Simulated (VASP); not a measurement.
Here is the system:

```
CELL_PARAMETERS angstrom
      3.75800     0.00000     0.00000
     -1.87900     3.25453     0.00000
      0.00000     0.00000     6.08050
ATOMIC_POSITIONS crystal
  Mg 0.00000 0.00000 0.00000
  Br 0.33333 0.66667 0.24526
  Br 0.66667 0.33333 0.75474
```

The numbers are results of LDA (Ceperley-Alder, Perdew-Zunger), VASP's LDA PAW potentials (set 64) (plane waves; VASP), not measurements. Settings: 400 eV cut-off, 9×9×5 Γ-centred mesh, Gaussian smearing of 0.010 eV, potentials Mg Br.

Problem. Give the direction-averaged independent-particle dielectric function (no local fields, no excitons; a broadening of 0.1 eV leaves a tail below the gap, and fine structure carries the noise of the k-mesh).

Solution. 
```csv
ħω (eV),ε₁,ε₂
0.00,4.13,0.00
0.30,4.13,0.00
0.60,4.14,0.01
0.90,4.17,0.01
1.30,4.21,0.01
1.60,4.26,0.02
1.90,4.32,0.02
2.20,4.39,0.03
2.60,4.51,0.03
2.90,4.63,0.04
3.20,4.77,0.05
3.50,4.94,0.07
3.90,5.27,0.11
4.20,5.57,0.26
4.50,5.79,0.32
4.80,6.44,0.89
5.20,6.66,0.69
5.50,6.66,1.52
5.80,8.05,1.64
6.10,8.45,3.91
6.50,8.25,4.72
6.80,8.00,7.38
7.10,4.14,8.43
7.40,4.59,8.22
7.80,2.78,6.72
8.10,1.97,6.54
8.40,1.45,7.03
8.70,1.82,5.98
9.10,1.24,6.71
9.40,0.25,7.31
9.70,-1.22,7.06
10.10,-3.06,5.82
```
ε₂ peaks at 7.0 eV (height 9.4), 7.5 eV (height 8.9), 9.5 eV (height 7.6); ε₁(0) averages 4.13, so the electronic refractive index below the gap tends to √4.13 = 2.03.

The structure comes from a computed database's MgBr2 entry (P-3m1); how it stands against other phases isn't given here. It was relaxed first, which changed the volume by -10 %.
